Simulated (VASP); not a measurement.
These are PBEsol GGA, VASP's PBE PAW potentials (set 64) (plane waves; VASP) values and carry that method's errors.

Input for VASP

KPOINTS:
```
Automatic mesh
0
Gamma
4 4 4
0 0 0
```

### INCAR
```
ISMEAR  =  0   # Gaussian
GGA  =  PS   # PBEsol
LASPH  =  .True.   # aspherical one-centre terms
ISIF  =  2   # forces and stress, cell fixed
LCHARG  =  .False.
LREAL  =  .False.   # projection in real space or not
LWAVE  =  .False.
LMAXMIX  =  4
ALGO  =  Normal
SYSTEM  =  Na3SbSe4
PREC  =  Accurate
NELM  =  100   # most electronic steps
EDIFF  =  1E-6
SIGMA  =  0.01   # width (eV)
ENCUT  =  300
```

**POSCAR**
```
Na3SbSe4
6.3575720
 -0.5773502840   0.5773502840   0.5773502840
  0.5773502840  -0.5773502840   0.5773502840
  0.5773502840   0.5773502840  -0.5773502840
Na Sb Se
3 1 4
Cartesian
  0.0000000000   0.5773502840   0.0000000000
  0.5773502840   0.0000000000   0.0000000000
  0.0000000000   0.0000000000   0.5773502840
  0.0000000000   0.0000000000   0.0000000000
  0.2218064321   0.2218064321  -0.2218064321
  0.2218064321  -0.2218064321   0.2218064321
  0.3555438519   0.3555438519   0.3555438519
 -0.2218064321   0.2218064321   0.2218064321
```

POTCAR, in this order: Na_pv Sb Se (PBE.64 set). Program: vasp_std.

What VASP printed:

### OSZICAR
```
       N       E                     dE             d eps       ncg     rms          rms(c)
DAV:   1     0.347562001227E+03    0.34756E+03   -0.17135E+04   496   0.107E+03
DAV:   2     0.330695792571E+01   -0.34426E+03   -0.33638E+03   584   0.317E+02
DAV:   3    -0.297655428691E+02   -0.33073E+02   -0.32853E+02   576   0.109E+02
DAV:   4    -0.307451235936E+02   -0.97958E+00   -0.97619E+00   546   0.207E+01
DAV:   5    -0.307783695567E+02   -0.33246E-01   -0.33240E-01   652   0.340E+00    0.773E+00
DAV:   6    -0.298178382085E+02    0.96053E+00   -0.15819E+00   546   0.542E+00    0.526E+00
DAV:   7    -0.297011453090E+02    0.11669E+00   -0.62586E-01   570   0.332E+00    0.150E+00
DAV:   8    -0.296929743950E+02    0.81709E-02   -0.35069E-02   534   0.101E+00    0.665E-01
DAV:   9    -0.296928753849E+02    0.99010E-04   -0.85193E-03   566   0.546E-01    0.210E-01
DAV:  10    -0.296927508324E+02    0.12455E-03   -0.36259E-04   540   0.105E-01    0.838E-02
DAV:  11    -0.296928003206E+02   -0.49488E-04   -0.20586E-04   552   0.785E-02    0.169E-02
DAV:  12    -0.296927970952E+02    0.32254E-05   -0.21251E-05   470   0.243E-02    0.162E-02
DAV:  13    -0.296927964845E+02    0.61067E-06   -0.28234E-06   498   0.850E-03
   1 F= -.29692796E+02 E0= -.29692796E+02  d E =-.664216E-16
```

File OUTCAR:
```
------------------------ aborting loop because EDIFF is reached ----------------------------------------
  FORCE on cell =-STRESS in cart. coord.  units (eV):
  Direction    XX          YY          ZZ          XY          YZ          ZX
  --------------------------------------------------------------------------------------
  Total        3.1658342      3.1658342      3.1658342      0.0000000     -0.0000000      0.0000000
  in kB       25.6416955     25.6416955     25.6416955      0.0000000     -0.0000000      0.0000000
  external PRESSURE =      25.6416955 kB  Pullay stress =       0.0000000 kB
  volume of cell :      197.81
      direct lattice vectors                 reciprocal lattice vectors
    -3.670546000  3.670546000  3.670546000     0.000000000  0.136219516  0.136219516
     3.670546000 -3.670546000  3.670546000     0.136219516  0.000000000  0.136219516
     3.670546000  3.670546000 -3.670546000     0.136219516  0.136219516  0.000000000
 POSITION                                       TOTAL-FORCE (eV/Angst)
 -----------------------------------------------------------------------------------
      0.00000      3.67055      0.00000        -0.000000      0.000000      0.000000
      3.67055      0.00000      0.00000        -0.000000      0.000000     -0.000000
      0.00000      0.00000      3.67055        -0.000000      0.000000     -0.000000
      0.00000      0.00000      0.00000        -0.000000      0.000000      0.000000
      1.41015      1.41015     -1.41015         0.454411      0.454411     -0.454411
      1.41015     -1.41015      1.41015         0.454411     -0.454411      0.454411
      2.26040      2.26040      2.26040        -0.454411     -0.454411     -0.454411
     -1.41015      1.41015      1.41015        -0.454411      0.454411      0.454411
 -----------------------------------------------------------------------------------
    total drift:                                0.000086      0.000086      0.000081
  FREE ENERGIE OF THE ION-ELECTRON SYSTEM (eV)
  ---------------------------------------------------
  free  energy   TOTEN  =       -29.6927964845 eV

  energy  without entropy=      -29.6927964845  energy(sigma->0) =      -29.69279648
```
(Selected blocks of OUTCAR.)

At this cut-off the stress carries a Pulay error, which pulls relaxed volumes low.

The structure comes from a computed database's Na3SbSe4 entry (I-43m); how it stands against other phases isn't given here. The cell was not relaxed at this level, and its volume differs by -5.9 % from the start's.
